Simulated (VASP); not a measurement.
# VRe4: core-level shifts, part 5 of 5

Which atoms of VRe4 bind their core electrons more tightly, and does the hole change the order?

VASP 6.6.1, plane waves and PAW; the level of theory is named at each step.

Still holding for the runs below: This run allows spin, but its moments start at zero, where symmetry between the spins tends to hold them, although V can carry a moment.

So far. Step 2 (Relaxation): The forces on the free atoms are under 0.05 eV/Å. Step 4 (Core hole, atom Re4): This is the reference for holes on Re.

## (5) Core hole, atom Re3 (continued)

Level of this step: final-state core hole with the electron kept at the Fermi level, PBEsol, zero-moment start; plane waves and PAW (Re, Re, V_sv) (VASP).

OUTCAR, selected parts (step 5):

```text
 POSITION                                       TOTAL-FORCE (eV/Angst)
 -----------------------------------------------------------------------------------
      0.00000      2.99000     12.95031        -0.000000     -0.000000     -0.025246
      0.00000      0.00000     12.95031        -0.000000     -0.000000      0.097322
      2.99000      0.00000     12.95031        -0.000000     -0.000000      0.147454
      2.99000      2.99000     12.95031        -0.000000     -0.000000      0.097322
      1.49500      1.49500     11.52708         0.115724     -0.115724      0.108324
      4.48500      1.49500     11.52708        -0.115724     -0.115724      0.108324
      1.49500      4.48500     11.52708         0.115724      0.115724      0.108324
      4.48500      4.48500     11.52708        -0.115724      0.115724      0.108324
      1.49500      1.49500      8.45292        -0.010658      0.010658      0.172983
      4.48500      1.49500      8.45292         0.010658      0.010658      0.172983
      1.49500      4.48500      8.45292        -0.010658     -0.010658      0.172983
      4.48500      4.48500      8.45292         0.010658     -0.010658      0.172983
      0.00000      0.00000      7.02969        -0.000000     -0.000000     -0.427019
      2.99000      0.00000      7.02969        -0.000000     -0.000000     -0.340661
[...]
-----------------------------------------------------------------------------------
    total drift:                                0.000000      0.000000      0.001963

  FREE ENERGIE OF THE ION-ELECTRON SYSTEM (eV)
  ---------------------------------------------------
  free  energy   TOTEN  =      -287.1793933070 eV

  energy  without entropy=     -287.0815198987  energy(sigma->0) =     -287.13045660

[... 2 parts as in an earlier step ...]

[... 1 further part left out ...]
[key lines of the parts left out:]
E-fermi :   0.8530
```

Against the hole on Re4 the energy differs by -0.00 eV.

## (6) Core hole, atom Re5

The same hole on the next atom.

Input file INCAR:

```
SYSTEM = VRe4
PREC = Normal
ENCUT = 330
EDIFF = 1E-05
NELM = 120
ISMEAR = 0
SIGMA = 0.1
LREAL = Auto
ALGO = Fast
GGA = PS
NBANDS = 112
ISPIN = 2
MAGMOM = 0 0 0 0 0 0 0 0 0 0 0 0 0 0 0 0 0 0 0 0
LASPH = .TRUE.
LMAXMIX = 4
LWAVE = .FALSE.
LCHARG = .FALSE.
KPAR = 2
NCORE = 4
ICORELEVEL = 2
CLNT = 1
CLN = 4
CLL = 3
CLZ = 1
ISIF = 0
```

Input file POSCAR:

```
VRe4
1.0
    5.9800000000      0.0000000000      0.0000000000
    0.0000000000      5.9800000000      0.0000000000
    0.0000000000      0.0000000000     19.9800000000
Re Re V
1 15 4
Direct
    0.2500000000      0.2500000000      0.5769307529
    0.0000000000      0.0000000000      0.6481634471
    0.5000000000      0.0000000000      0.6481634471
    0.0000000000      0.5000000000      0.6481634471
    0.5000000000      0.5000000000      0.6481634471
    0.7500000000      0.2500000000      0.5769307529
    0.2500000000      0.7500000000      0.5769307529
    0.7500000000      0.7500000000      0.5769307529
    0.2500000000      0.2500000000      0.4230692471
    0.7500000000      0.2500000000      0.4230692471
    0.2500000000      0.7500000000      0.4230692471
    0.7500000000      0.7500000000      0.4230692471
    0.0000000000      0.0000000000      0.3518365529
    0.5000000000      0.0000000000      0.3518365529
    0.0000000000      0.5000000000      0.3518365529
    0.5000000000      0.5000000000      0.3518365529
    0.0000000000      0.0000000000      0.5000000000
    0.5000000000      0.0000000000      0.5000000000
    0.0000000000      0.5000000000      0.5000000000
    0.5000000000      0.5000000000      0.5000000000
```

Input file KPOINTS:

```
Automatic mesh
0
Gamma
4 4 1
0 0 0
```

Potentials, in the order of the species: Re, Re and V_sv (PBE family, release 64).

Launch:

```bash
$ mpirun -np 8 vasp_std
```

What it wrote:

```text
[... set-up lines as in an earlier step ...]
 entering main loop
       N       E                     dE             d eps       ncg     rms          rms(c)
DAV:   1     0.199870304578E+04    0.19987E+04   -0.54894E+04  4376   0.118E+03
DAV:   2     0.125519764943E+01   -0.19974E+04   -0.18199E+04  4784   0.143E+03
DAV:   3    -0.266076124762E+03   -0.26733E+03   -0.24366E+03  5376   0.495E+02
DAV:   4    -0.309163406741E+03   -0.43087E+02   -0.39513E+02  5376   0.195E+02
[...]
RMM:  42    -0.286592157345E+03   -0.16769E-04   -0.13130E-04  2717   0.924E-02    0.228E-02
RMM:  43    -0.286592169458E+03   -0.12114E-04   -0.10249E-04  2742   0.101E-01    0.209E-02
RMM:  44    -0.286592178220E+03   -0.87619E-05   -0.73756E-05  2751   0.105E-01
   1 F= -.28659218E+03 E0= -.28654992E+03  d E =-.845156E-01  mag=    -0.0027
```

Wall time 2.1 min (8 MPI ranks of AMD EPYC 7R43, shared host); peak memory 1.7 GiB.

From OUTCAR (step 6):

```text
 POSITION                                       TOTAL-FORCE (eV/Angst)
 -----------------------------------------------------------------------------------
      1.49500      1.49500     11.52708         0.000000      0.000000     -0.457949
      0.00000      0.00000     12.95031        -0.236892     -0.236892      0.394938
      2.99000      0.00000     12.95031         0.236892     -0.236892      0.394938
      0.00000      2.99000     12.95031        -0.236892      0.236892      0.394938
      2.99000      2.99000     12.95031         0.236892      0.236892      0.394938
      4.48500      1.49500     11.52708         0.000000      0.000000     -0.179488
      1.49500      4.48500     11.52708         0.000000      0.000000     -0.179488
      4.48500      4.48500     11.52708         0.000000      0.000000      0.109303
      1.49500      1.49500      8.45292         0.000000      0.000000      0.222201
      4.48500      1.49500      8.45292         0.000000      0.000000      0.185584
      1.49500      4.48500      8.45292         0.000000      0.000000      0.185584
      4.48500      4.48500      8.45292         0.000000      0.000000      0.137291
      0.00000      0.00000      7.02969         0.012791      0.012791     -0.352770
      2.99000      0.00000      7.02969        -0.012791      0.012791     -0.352770
[...]
-----------------------------------------------------------------------------------
    total drift:                                0.000000      0.000000     -0.000825

  FREE ENERGIE OF THE ION-ELECTRON SYSTEM (eV)
  ---------------------------------------------------
  free  energy   TOTEN  =      -286.5921782203 eV

  energy  without entropy=     -286.5076626228  energy(sigma->0) =     -286.54992042

[... 2 parts as in an earlier step ...]

[... 1 further part left out ...]
[key lines of the parts left out:]
E-fermi :   0.8557
```

Against the hole on Re4 the energy differs by +0.58 eV.

## (7) Summary

This step: core-level shifts, PBEsol; plane waves and PAW (VASP 6.6.1).

Derived from the runs above.

A positive shift is a higher binding energy. Cost is wall time times ranks on a shared host. Core-level shifts:

```csv
atom,region,shell,Kohn-Sham level below the Fermi level (eV),initial-state shift (eV),final-state shift (eV),shifts are from,cost (core minutes)
Re4,layer 1,4f,37.36,0,0,Re4,20
Re3,layer 1,4f,37.36,0,-4.74e-5,Re4,18.67
Re5,layer 2,4f,37.7,0.3402,0.5805,Re4,16.8
```

## (8) Summary of results

```
Re5 4f (layer 2), from Re4 : initial state +0.34 eV, final state +0.58 eV
```

What this shows: Against Re4, Re5 is shifted by +0.34 eV in the initial state and by +0.58 eV with the hole (energies extrapolated to zero smearing). Re3 has the level of the reference atom in both states, as equivalent sites do. Only these atoms were given a hole, so other sites aren't ranked. The difference of the two pictures holds the screening of the hole, but also the cell's limits: holes repeat 6.0 Å apart, and the electron from the core stays in the cell. Cell size, mesh and smearing weren't varied between the hole runs, and no dipole correction was applied to the slab. On their mesh the free atoms carry forces of up to 0.37 eV/Å, since the relaxation used another. The other core electrons are frozen, spin-orbit splitting and multiplets are absent, and only shifts between atoms of one element are meaningful. Not tabulated here, as repeats of values shown or as unfit to read for their mesh, reference level or band range: core levels (core hole).

[Lines on the potential files, build, host, timing and source positions are cut from VASP's logs without a mark.]

[Logs are printed without paths, hosts, clocks, repeated set-up lines and the standing remarks that a program may print on its own settings, such as how far it seeks lower states.]

[Hosts, paths, dates, database ids (printed as entryN), source tags and the programs' standing remarks are cut or masked in the printed files.]
